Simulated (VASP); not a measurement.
Calculation: PBEsol GGA, VASP's PBE PAW potentials (set 64) (plane waves; VASP).

The input files of a VASP run:

File KPOINTS:
```
k-points along high-symmetry lines
15
Line-mode
Reciprocal
  0.000000   0.000000   0.000000 ! GAMMA
 -0.500000  -0.500000   0.000000 ! X

 -0.500000  -0.500000   0.000000 ! X
 -0.375000  -0.375000   0.250000 ! U

 -0.375000  -0.000000   0.375000 ! K
  0.000000   0.000000   0.000000 ! GAMMA

  0.000000   0.000000   0.000000 ! GAMMA
 -0.000000  -0.000000   0.500000 ! L

 -0.000000  -0.000000   0.500000 ! L
 -0.500000  -0.250000   0.250000 ! W

 -0.500000  -0.250000   0.250000 ! W
 -0.500000  -0.500000   0.000000 ! X
```

### INCAR
```
ICHARG=11   ! fixed density
ISMEAR=0   ! Gaussian
ENCUT=520   ! plane-wave cut-off (eV)
SYSTEM=HgS
LWAVE=.FALSE.
ALGO=Normal   ! blocked Davidson
NELM=100   ! most electronic steps
EDIFF=1E-7
GGA=PS   ! PBEsol
LASPH=.TRUE.   ! aspherical one-centre terms
LMAXMIX=6
LCHARG=.FALSE.
PREC=Accurate
SIGMA=0.05
LORBIT=11   ! lm-projected
LREAL=.FALSE.
```

### POSCAR
```
HgS
1
    0.0000000000     2.9440622676     2.9440622676
    2.9440622676     0.0000000000     2.9440622676
    2.9440622676     2.9440622676     0.0000000000
Hg S
1 1
Direct
  0.0000000000   0.0000000000   0.0000000000
  0.2500000000   0.2500000000   0.2500000000
```

POTCAR, in this order: Hg S (PBE.64 set). Program: vasp_std. Read from the step before: CHGCAR.

Output

OSZICAR:
```
       N       E                     dE             d eps       ncg     rms          rms(c)
DAV:   1     0.114572147923E+03    0.11457E+03   -0.88958E+03  2356   0.125E+03
DAV:   2     0.245932870978E+00   -0.11433E+03   -0.10816E+03  2715   0.288E+02
DAV:   3    -0.445183097401E+01   -0.46978E+01   -0.46657E+01  2735   0.596E+01
DAV:   4    -0.448748773217E+01   -0.35657E-01   -0.35644E-01  2690   0.539E+00
DAV:   5    -0.448799364189E+01   -0.50591E-03   -0.50590E-03  2795   0.623E-01
DAV:   6    -0.448800429490E+01   -0.10653E-04   -0.10653E-04  2740   0.847E-02
DAV:   7    -0.448800457289E+01   -0.27800E-06   -0.27826E-06  2815   0.128E-02
DAV:   8    -0.448800458055E+01   -0.76532E-08   -0.74633E-08  2126   0.202E-03
   1 F= -.44880046E+01 E0= -.44863950E+01  d E =-.321911E-02
```

File OUTCAR:
```
 val. band max:        1.8378515823   @ k =   0.0000   0.0000   0.0000

 cond. band min:       1.9682545407   @ k =   0.0000   0.0000   0.0357



 k-point     1 :       0.0000    0.0000    0.0000
  band No.  band energies     occupation
      1     -11.3214      2.00000
      2      -5.1728      2.00000
      3      -5.1728      2.00000
      4      -5.1728      2.00000
      5      -4.2892      2.00000
      6      -4.2892      2.00000
      7       1.2634      2.00000
      8       1.8379      1.48764
      9       1.8379      1.48764
     10       1.8379      1.48764
     11       7.7982      0.00000
     12       7.7982      0.00000
     13       7.7982      0.00000

 k-point     2 :      -0.0357   -0.0357    0.0000
  band No.  band energies     occupation
      1     -11.3129      2.00000
      2      -5.1741      2.00000
      3      -5.1670      2.00000
      4      -5.1670      2.00000
      5      -4.2921      2.00000
      6      -4.2874      2.00000
      7       1.0797      2.00000
      8       1.8034      1.89687
      9       1.8034      1.89687
     10       2.0303      0.00000
     11       7.7002      0.00000
     12       7.8374      0.00000
     13       7.8374      0.00000

 k-point     3 :      -0.0714   -0.0714    0.0000
  band No.  band energies     occupation
      1     -11.2879      2.00000
      2      -5.1774      2.00000
      3      -5.1496      2.00000
      4      -5.1496      2.00000
      5      -4.3003      2.00000
      6      -4.2818      2.00000
      7       0.7576      2.00000
      8       1.7035      1.99999
      9       1.7035      1.99999
     10       2.3771      0.00000
     11       7.4467      0.00000
     12       7.9523      0.00000
     13       7.9523      0.00000

 k-point     4 :      -0.1071   -0.1071    0.0000
  band No.  band energies     occupation
      1     -11.2473      2.00000
      2      -5.1813      2.00000
      3      -5.1209      2.00000
      4      -5.1209      2.00000
...
```

The density is held fixed in this step, so its total energy and stress have no physical meaning. Unless said otherwise, spin-orbit coupling is left out, though it shifts the bands of the heavy elements here.

The compound is HgS in the zinc blende structure, metacinnabar; cinnabar is the stable form. It was relaxed first.
